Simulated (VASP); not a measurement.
Computed with optB88-vdW, VASP's PBE PAW potentials (set 64) (plane waves; VASP).

VASP input:

### INCAR
```
SYSTEM=Ag
PREC=Accurate; ENCUT=520; LREAL=F
LASPH=T
EDIFF=1E-6; NELM=100; ALGO=Normal
LMAXMIX=4
ISMEAR=1; SIGMA=0.1
GGA=BO; LUSE_VDW=T; AGGAC=0.0
PARAM1=0.1833333333; PARAM2=0.22
IBRION=2; NSW=60; ISIF=3
EDIFFG=-0.01
LWAVE=F; LCHARG=F
```

### POSCAR
```
Ag
1.0
  0.0000000000   2.0450000000   2.0450000000
  2.0450000000   0.0000000000   2.0450000000
  2.0450000000   2.0450000000   0.0000000000
Ag
1
Cartesian
  0.0000000000   0.0000000000   0.0000000000
```

KPOINTS:
```
Automatic mesh
0
G
14 14 14
```

POTCAR, in this order: Ag (PBE.64 set). Program: vasp_std.

Output of the run:

### OSZICAR
```
       N       E                     dE             d eps       ncg     rms          rms(c)
DAV:   1     0.475326785105E+02    0.47533E+02   -0.57211E+03  1920   0.110E+03
DAV:   2     0.493760959880E+00   -0.47039E+02   -0.44961E+02  1905   0.208E+02
DAV:   3     0.109991612404E+00   -0.38377E+00   -0.38367E+00  2223   0.231E+01
DAV:   4     0.109210439133E+00   -0.78117E-03   -0.78117E-03  2156   0.990E-01
DAV:   5     0.109205056999E+00   -0.53821E-05   -0.53821E-05  2102   0.746E-02    0.506E+00
DAV:   6     0.345463169841E+00    0.23626E+00   -0.11002E+00  1906   0.114E+01    0.322E+00
DAV:   7     0.354651003464E+00    0.91878E-02   -0.10574E-02  2016   0.116E+00    0.179E+00
DAV:   8     0.358022573140E+00    0.33716E-02   -0.70518E-04  1931   0.311E-01    0.693E-02
DAV:   9     0.358012829133E+00   -0.97440E-05   -0.70947E-06  2209   0.266E-02    0.101E-02
DAV:  10     0.358006979807E+00   -0.58493E-05   -0.49067E-06  2019   0.286E-02    0.401E-03
DAV:  11     0.358007168004E+00    0.18820E-06   -0.41428E-08   993   0.211E-03
   1 F= 0.35800717E+00 E0= 0.35824259E+00  d E =0.358007E+00
       N       E                     dE             d eps       ncg     rms          rms(c)
DAV:   1     0.436947933069E-01   -0.31431E+00   -0.59327E+00  1900   0.305E+01    0.378E+00
DAV:   2     0.344254181510E+00    0.30056E+00   -0.12324E+00  1893   0.123E+01    0.127E+00
DAV:   3     0.352934974825E+00    0.86808E-02   -0.24813E-02  1935   0.162E+00    0.878E-01
DAV:   4     0.354929683046E+00    0.19947E-02   -0.24105E-03  1977   0.493E-01    0.575E-02
DAV:   5     0.354940302481E+00    0.10619E-04   -0.18898E-04  2132   0.129E-01    0.151E-02
DAV:   6     0.354936799447E+00   -0.35030E-05   -0.55354E-06  2017   0.266E-02    0.897E-04
DAV:   7     0.354936759787E+00   -0.39660E-07   -0.75055E-08   977   0.285E-03
   2 F= 0.35493676E+00 E0= 0.35512356E+00  d E =-.307041E-02
       N       E                     dE             d eps       ncg     rms          rms(c)
DAV:   1     0.309905939001E+00   -0.45031E-01   -0.79628E-01  1904   0.109E+01    0.135E+00
DAV:   2     0.352562584191E+00    0.42657E-01   -0.20506E-01  1894   0.491E+00    0.386E-01
DAV:   3     0.353293510030E+00    0.73093E-03   -0.13042E-03  1919   0.373E-01    0.252E-01
DAV:   4     0.353521627177E+00    0.22812E-03   -0.33849E-04  1997   0.154E-01    0.154E-02
DAV:   5     0.353521948963E+00    0.32179E-06   -0.20254E-06  1952   0.154E-02
   3 F= 0.35352195E+00 E0= 0.35375212E+00  d E =-.448522E-02
       N       E                     dE             d eps       ncg     rms          rms(c)
DAV:   1     0.353341304304E+00   -0.18032E-03   -0.34092E-03  1904   0.722E-01    0.887E-02
DAV:   2     0.353525125313E+00    0.18382E-03   -0.83684E-04  1897   0.316E-01    0.270E-02
DAV:   3     0.353527952335E+00    0.28270E-05   -0.74997E-06  1894   0.280E-02    0.179E-02
DAV:   4     0.353527664053E+00   -0.28828E-06   -0.14574E-06  1981   0.106E-02
   4 F= 0.35352766E+00 E0= 0.35376021E+00  d E =-.447950E-02
```

### OUTCAR
```
------------------------ aborting loop because EDIFF is reached ----------------------------------------
  FORCE on cell =-STRESS in cart. coord.  units (eV):
  Direction    XX          YY          ZZ          XY          YZ          ZX
  --------------------------------------------------------------------------------------
  Total        0.0097344      0.0097344      0.0097344      0.0000000      0.0000000     -0.0000000
  in kB        0.8868804      0.8868804      0.8868804      0.0000000      0.0000000     -0.0000000
  external PRESSURE =       0.8868804 kB  Pullay stress =       0.0000000 kB
  volume of cell :       17.59
      direct lattice vectors                 reciprocal lattice vectors
     0.000000000  2.063995048  2.063995048    -0.242248643  0.242248643  0.242248643
     2.063995048  0.000000000  2.063995048     0.242248643 -0.242248643  0.242248643
     2.063995048  2.063995048  0.000000000     0.242248643  0.242248643 -0.242248643
 POSITION                                       TOTAL-FORCE (eV/Angst)
 -----------------------------------------------------------------------------------
      0.00000      0.00000      0.00000         0.000000      0.000000      0.000000
 -----------------------------------------------------------------------------------
    total drift:                               -0.000000      0.000000     -0.000000
  FREE ENERGIE OF THE ION-ELECTRON SYSTEM (eV)
  ---------------------------------------------------
  free  energy   TOTEN  =         0.3535276641 eV

  energy  without entropy=        0.3542252877  energy(sigma->0) =        0.35376021

 reached required accuracy - stopping structural energy minimisation
```
(Selected blocks of OUTCAR.)

File CONTCAR:
```
Ag
   1.00000000000000
     0.0000000000000000    2.0639950479267113    2.0639950479267113
     2.0639950479267113    0.0000000000000000    2.0639950479267113
     2.0639950479267113    2.0639950479267113    0.0000000000000000
  Ag
     1
Direct
     0.0000000000000000    0.0000000000000000    0.0000000000000000
```

**OUTCAR**
```
 val. band max:        7.6525757036   @ k =   0.5000   0.0000   0.0000

 cond. band min:       7.8637373210   @ k =   0.5000   0.2143   0.0714


 Fermi energy:         7.8520328234

 k-point     1 :       0.0000    0.0000    0.0000
  band No.  band energies     occupation
      1       0.3554      2.00000
      2       3.1356      2.00000
      3       3.1356      2.00000
      4       3.1356      2.00000
      5       4.1093      2.00000
      6       4.1093      2.00000
      7      24.0549      0.00000
      8      27.2318      0.00000
      9      27.2318      0.00000

 k-point     2 :       0.0714    0.0000    0.0000
  band No.  band energies     occupation
      1       0.5106      2.00000
      2       3.1030      2.00000
      3       3.1771      2.00000
      4       3.1771      2.00000
      5       4.0942      2.00000
      6       4.0942      2.00000
      7      24.0420      0.00000
      8      26.0103      0.00000
      9      27.2759      0.00000

 k-point     3 :       0.1429    0.0000    0.0000
  band No.  band energies     occupation
      1       0.9439      2.00000
      2       3.0491      2.00000
      3       3.2727      2.00000
      4       3.2727      2.00000
      5       4.0780      2.00000
      6       4.0780      2.00000
      7      22.8231      0.00000
      8      24.9173      0.00000
      9      27.3445      0.00000

 k-point     4 :       0.2143    0.0000    0.0000
  band No.  band energies     occupation
      1       1.4893      2.00000
      2       3.1663      2.00000
      3       3.3333      2.00000
      4       3.3333      2.00000
      5       4.1456      2.00000
      6       4.1456      2.00000
      7      20.1947      0.00000
      8      24.7735      0.00000
      9      27.2491      0.00000

 k-point     5 :       0.2857    0.0000    0.0000
  band No.  band energies     occupation
      1       1.7639      2.00000
      2       3.2967      2.00000
      3       3.2967      2.00000
...
```

Energy and stress use the plane-wave basis of the starting cell.

The solid is Ag in the fcc structure. It is a metal: the apparent gap between the printed band edges comes only from the finite k-mesh. This run relaxes it. Symmetry was kept, so distortions that lower it aren't found.
